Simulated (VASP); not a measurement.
```
CELL_PARAMETERS angstrom
      0.00000     3.58450     3.58450
      3.58450     0.00000     3.58450
      3.58450     3.58450     0.00000
ATOMIC_POSITIONS crystal
  Sn 0.00000 0.00000 0.00000
  Te 0.75000 0.75000 0.75000
```

Method: r2SCAN meta-GGA, VASP's PBE PAW potentials (set 64) (plane waves; VASP 6.6.1). Numerical set-up: 400 eV cut-off, 7×7×7 Γ-centred mesh, tetrahedra with Blöchl corrections, potentials Sn_d Te.

Unless said otherwise, spin-orbit coupling is left out, though it shifts the bands of the heavy elements here.

Task: Tabulate the total density of states (states/eV per cell) against energy (eV; zero at the valence-band maximum or, without a gap, the Fermi level).

Result: 
| E (eV) | DOS (states/eV) |
|---|---|
| -9.98 | 0.00 |
| -9.76 | 0.00 |
| -9.54 | 0.00 |
| -9.33 | 0.00 |
| -9.11 | 0.00 |
| -8.89 | 0.00 |
| -8.56 | 0.00 |
| -8.34 | 0.00 |
| -8.12 | 0.00 |
| -7.90 | 0.00 |
| -7.68 | 2.94 |
| -7.46 | 2.37 |
| -7.24 | 1.35 |
| -7.02 | 0.74 |
| -6.80 | 0.57 |
| -6.58 | 0.41 |
| -6.36 | 0.27 |
| -6.14 | 0.21 |
| -5.81 | 0.13 |
| -5.59 | 0.06 |
| -5.37 | 0.01 |
| -5.15 | 0.00 |
| -4.93 | 0.00 |
| -4.71 | 0.00 |
| -4.49 | 0.00 |
| -4.27 | 0.00 |
| -4.05 | 0.00 |
| -3.83 | 3.42 |
| -3.61 | 2.43 |
| -3.39 | 3.69 |
| -3.06 | 3.27 |
| -2.84 | 2.81 |
| -2.62 | 1.16 |
| -2.40 | 0.54 |
| -2.18 | 0.02 |
| -1.97 | 0.31 |
| -1.75 | 0.61 |
| -1.53 | 0.83 |
| -1.31 | 1.13 |
| -1.09 | 1.24 |
| -0.87 | 1.37 |
| -0.65 | 2.32 |
| -0.32 | 0.71 |
| -0.10 | 0.00 |
| 0.12 | 0.02 |
| 0.34 | 0.33 |
| 0.56 | 0.78 |
| 0.78 | 0.98 |
| 1.00 | 1.29 |
| 1.22 | 1.63 |
| 1.44 | 2.87 |
| 1.66 | 2.51 |
| 1.88 | 1.26 |
| 2.10 | 1.60 |
| 2.43 | 2.60 |
| 2.65 | 2.41 |
| 2.87 | 2.18 |
| 3.09 | 3.20 |
| 3.31 | 1.89 |
| 3.53 | 0.78 |
The zero is the valence-band maximum at W, found along the band path. The 7×7×7 mesh misses W and the conduction-band minimum at X, so the table lacks the states just below zero and makes the gap (0.08 eV) look wider than it is.

Within 2 eV below the valence-band maximum the largest weight inside VASP's projection spheres is Te p, then Sn s.

The structure comes from a computed database's SnTe entry (F-43m). It is a hypothetical zincblende form; real SnTe has the rock-salt structure at room temperature. It was relaxed first.
